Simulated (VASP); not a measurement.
Input:

```
Fe3Ge2
1.0
    3.99822     0.00000     0.00000
   -1.99911     3.46256     0.00000
    0.00000     0.00000     4.94932
Fe Ge
3 2
Direct
  0.00000   0.00000   0.74305
  0.00000   0.00000   0.25695
  0.66667   0.33333   0.00000
  0.66667   0.33333   0.50000
  0.33333   0.66667   0.00000
```

These are r2SCAN meta-GGA, VASP's PBE PAW potentials (set 64) (plane waves; VASP) values and carry that method's errors. Run with 400 eV cut-off, 10×10×7 Γ-centred mesh, tetrahedra with Blöchl corrections, potentials Fe Ge_d.

The run has a spin-polarised start.

Predict the cell moment, energy per atom (σ→0), band gap (over mesh and band path) with the smallest direct gap where there is one.

```json
{
 "band gap (over mesh and band path)": "none (metal, semimetal or under 0.01 eV)",
 "cell_moment": "6.98 μB",
 "energy per atom (σ→0)": "-14.145 eV/atom"
}
```

Give the moment on each site (PAW-sphere projection).

```tsv
site	moment (μB)
Fe1	2.73
Fe2	2.73
Fe3	2.00
Ge4	-0.18
Ge5	-0.14
```

Only differences to runs with the same potentials and settings are physical.

The structure comes from a computed database's Fe3Ge2 entry (P-6m2); how it stands against other phases isn't given here. It was relaxed first.
